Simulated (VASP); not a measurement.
Output of a VASP run:

**OSZICAR**
```
...
DAV:   9    -0.276692454642E+02    0.78379E-01   -0.44592E-01  4740   0.113E+01    0.111E+00
DAV:  10    -0.276594789852E+02    0.97665E-02   -0.27691E-02  5736   0.210E+00    0.530E-01
DAV:  11    -0.276589345675E+02    0.54442E-03   -0.24792E-03  5404   0.476E-01    0.279E-01
DAV:  12    -0.276588341829E+02    0.10038E-03   -0.32207E-04  5340   0.205E-01    0.154E-01
DAV:  13    -0.276587921906E+02    0.41992E-04   -0.20401E-04  5200   0.227E-01    0.362E-02
DAV:  14    -0.276587924911E+02   -0.30043E-06   -0.21665E-05  5368   0.467E-02    0.144E-02
DAV:  15    -0.276587918847E+02    0.60639E-06   -0.10762E-06  2656   0.148E-02
   1 F= -.27658792E+02 E0= -.27659040E+02  d E =-.276588E+02  mag=    -0.0001
       N       E                     dE             d eps       ncg     rms          rms(c)
DAV:   1    -0.276650676749E+02   -0.62752E-02   -0.13355E-01  4436   0.322E+00    0.522E-01
DAV:   2    -0.276666942374E+02   -0.16266E-02   -0.53335E-02  4840   0.408E+00    0.687E-01
DAV:   3    -0.276606783778E+02    0.60159E-02   -0.27188E-02  4720   0.305E+00    0.199E-01
DAV:   4    -0.276599848671E+02    0.69351E-03   -0.18050E-03  5128   0.520E-01    0.490E-02
DAV:   5    -0.276599711715E+02    0.13696E-04   -0.29580E-04  4788   0.235E-01    0.237E-02
DAV:   6    -0.276599660281E+02    0.51434E-05   -0.36023E-05  4704   0.102E-01    0.666E-03
DAV:   7    -0.276599659185E+02    0.10958E-06   -0.15014E-06  2592   0.150E-02
   2 F= -.27659966E+02 E0= -.27660255E+02  d E =-.117403E-02  mag=    -0.0000
       N       E                     dE             d eps       ncg     rms          rms(c)
DAV:   1    -0.276599734115E+02   -0.73834E-05   -0.17636E-04  4428   0.114E-01    0.188E-02
DAV:   2    -0.276599753577E+02   -0.19463E-05   -0.67705E-05  4800   0.145E-01    0.245E-02
DAV:   3    -0.276599676621E+02    0.76957E-05   -0.34983E-05  4716   0.110E-01    0.738E-03
DAV:   4    -0.276599668476E+02    0.81447E-06   -0.20139E-06  2620   0.189E-02
   3 F= -.27659967E+02 E0= -.27660255E+02  d E =-.117496E-02  mag=     0.0000
       N       E                     dE             d eps       ncg     rms          rms(c)
DAV:   1    -0.276686557592E+02   -0.86881E-02   -0.92107E-02  4544   0.473E+00    0.880E-01
DAV:   2    -0.276873776611E+02   -0.18722E-01   -0.22787E-01  4712   0.862E+00    0.141E+00
DAV:   3    -0.276600938194E+02    0.27284E-01   -0.10510E-01  4680   0.604E+00    0.123E-01
DAV:   4    -0.276601315201E+02   -0.37701E-04   -0.27467E-03  4232   0.344E-01    0.897E-02
DAV:   5    -0.276600392764E+02    0.92244E-04   -0.24754E-04  5436   0.263E-01    0.132E-02
DAV:   6    -0.276600384724E+02    0.80392E-06   -0.15336E-05  4464   0.311E-02    0.568E-03
DAV:   7    -0.276600382082E+02    0.26424E-06   -0.10672E-06  2356   0.138E-02
   4 F= -.27660038E+02 E0= -.27660319E+02  d E =-.713606E-04  mag=     0.0000
       N       E                     dE             d eps       ncg     rms          rms(c)
DAV:   1    -0.276618805912E+02   -0.18421E-02   -0.18712E-02  4544   0.214E+00    0.395E-01
DAV:   2    -0.276656334226E+02   -0.37528E-02   -0.46104E-02  4728   0.386E+00    0.633E-01
DAV:   3    -0.276601502997E+02    0.54831E-02   -0.21413E-02  4688   0.270E+00    0.591E-02
DAV:   4    -0.276601481655E+02    0.21343E-05   -0.52325E-04  4204   0.160E-01    0.358E-02
DAV:   5    -0.276601332096E+02    0.14956E-04   -0.46788E-05  5436   0.113E-01    0.511E-03
DAV:   6    -0.276601333591E+02   -0.14952E-06   -0.27559E-06  3784   0.147E-02
   5 F= -.27660133E+02 E0= -.27660418E+02  d E =-.166511E-03  mag=    -0.0000
```

OUTCAR:
```
------------------------ aborting loop because EDIFF is reached ----------------------------------------
  FORCE on cell =-STRESS in cart. coord.  units (eV):
  Direction    XX          YY          ZZ          XY          YZ          ZX
  --------------------------------------------------------------------------------------
  Total        0.0086813      0.0086813     -0.0377286      0.0000000      0.0000000      0.0000000
  in kB        0.2063921      0.2063922     -0.8969714      0.0000000      0.0000000      0.0000000
  external PRESSURE =      -0.1613957 kB  Pullay stress =       0.0000000 kB
  volume of cell :       67.39
      direct lattice vectors                 reciprocal lattice vectors
     1.997487563 -3.459750404 -0.000000000     0.250314450 -0.144519096 -0.000000000
     1.997487563  3.459750404 -0.000000000     0.250314450  0.144519096  0.000000000
    -0.000000000 -0.000000000  4.875771597     0.000000000 -0.000000000  0.205095743
 POSITION                                       TOTAL-FORCE (eV/Angst)
 -----------------------------------------------------------------------------------
      0.00000     -0.00000     -0.00000        -0.000000      0.000000     -0.000000
      1.99749      1.15325      3.15817        -0.000000      0.000000     -0.005186
      1.99749     -1.15325      1.71760        -0.000000      0.000000      0.005186
      1.99749      1.15325      0.71168         0.000000      0.000000     -0.005085
      1.99749     -1.15325      4.16410        -0.000000     -0.000000      0.005085
 -----------------------------------------------------------------------------------
    total drift:                                0.000000     -0.000000      0.000000
  FREE ENERGIE OF THE ION-ELECTRON SYSTEM (eV)
  ---------------------------------------------------
  free  energy   TOTEN  =       -27.6601333591 eV

  energy  without entropy=      -27.6609875405  energy(sigma->0) =      -27.66041809

 total charge

# of ion       s       p       d       tot
------------------------------------------
    1        0.411   0.409   0.000   0.820
    2        0.397   0.402   0.000   0.799
    3        0.397   0.402   0.000   0.799
    4        0.522   0.604   8.443   9.569
    5        0.522   0.604   8.443   9.569
--------------------------------------------------
tot          2.249   2.422  16.886  21.558

 magnetization (x)

# of ion       s       p       d       tot
------------------------------------------
    1        0.000   0.000   0.000   0.000
    2        0.000   0.000   0.000   0.000
    3        0.000   0.000   0.000   0.000
    4       -0.000  -0.000  -0.000  -0.000
    5       -0.000  -0.000  -0.000  -0.000
--------------------------------------------------
tot         -0.000  -0.000  -0.000  -0.000

 reached required accuracy - stopping structural energy minimisation
```
(Selected blocks of OUTCAR.)

POSCAR:
```
Al3Ni2
1
    2.0021114190    -3.4677591602    -0.0000000000
    2.0021114190     3.4677591602     0.0000000000
   -0.0000000000     0.0000000000     4.8561243627
Al Ni
3 2
Direct
  0.0000000000   1.0000000000   0.0000000000
  0.3333330000   0.6666670000   0.6482879316
  0.6666670000   0.3333330000   0.3517120684
  0.3333330000   0.6666670000   0.1463335463
  0.6666670000   0.3333330000   0.8536664537
```

Q: Write an INCAR and KPOINTS that could have produced this output.

A: This is not unique; one that fits is the input of the run itself, PBEsol GGA, plane waves, VASP's PBE PAW potentials (set 64).

KPOINTS:
```
Automatic
0
gamma
  8 8 6
```

INCAR:
```
! general
SYSTEM   =  Al3Ni2
PREC     =  Accurate
ENCUT    =  400
LREAL    =  F
LASPH    =  T

! electronic loop
EDIFF    =  1E-6
NELM     =  100
ALGO     =  Normal
LMAXMIX  =  4

! smearing
ISMEAR   =  1
SIGMA    =  0.1

! functional
GGA      =  PS

! spin
ISPIN    =  2
MAGMOM   =  ...

! ions
IBRION   =  2
NSW      =  60
ISIF     =  3
EDIFFG   =  -0.02

! output
LWAVE    =  F
LCHARG   =  F
LORBIT   =  10
```

POTCAR, in this order: Al Ni (PBE.64 set). Program: vasp_std.

The compound is Al3Ni2 in the sg164 structure. This run relaxes it. It started spin-polarised and ended non-magnetic. Symmetry was kept, so distortions that lower it aren't found. The start is the result of an earlier pass.
